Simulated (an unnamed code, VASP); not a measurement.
# Two plane-wave programs on CeC

```xyz
2
Lattice="0.0000 2.7293 2.7293 2.7293 0.0000 2.7293 2.7293 2.7293 0.0000" Properties=species:S:1:pos:R:3 pbc="T T T"
Ce    0.0000    0.0000    0.0000
C     1.3647    1.3647    1.3647
```

Alike in both runs: task single point; functional PBEsol; k mesh 10 × 10 × 10; occupations gaussian, width 0.05 eV; no spin polarisation.

|  | VASP | unnamed code |
| --- | --- | --- |
| version | VASP 6.6.1 | unnamed code |
| potentials or method | VASP PAW PBE potentials, release 64 (Ce, C) | scalar-relativistic, plane waves, PAW |
| plane-wave cutoff (eV) | 520 | 420 |
| valence electrons in the cell | 16 | 16 |

```tsv
	VASP	unnamed code	unnamed code less VASP
gap on the k mesh at the Fermi level (eV)	0.09	0.09	0.000
least direct gap on the mesh (eV)	0.76	0.76	+0.003
pressure (GPa)	-1.9	-1.8	+0.04
```

Caveats: the PAW data sets were made with another functional, which shifts forces and pressure a little (VASP); spin-orbit coupling is left out, which moves the levels of the heavy elements; without U or exact exchange the f levels are misplaced, which can close gaps and shift moments and volumes. Spin polarisation is off, so any magnetic state and its effect on volume and gap are missing.
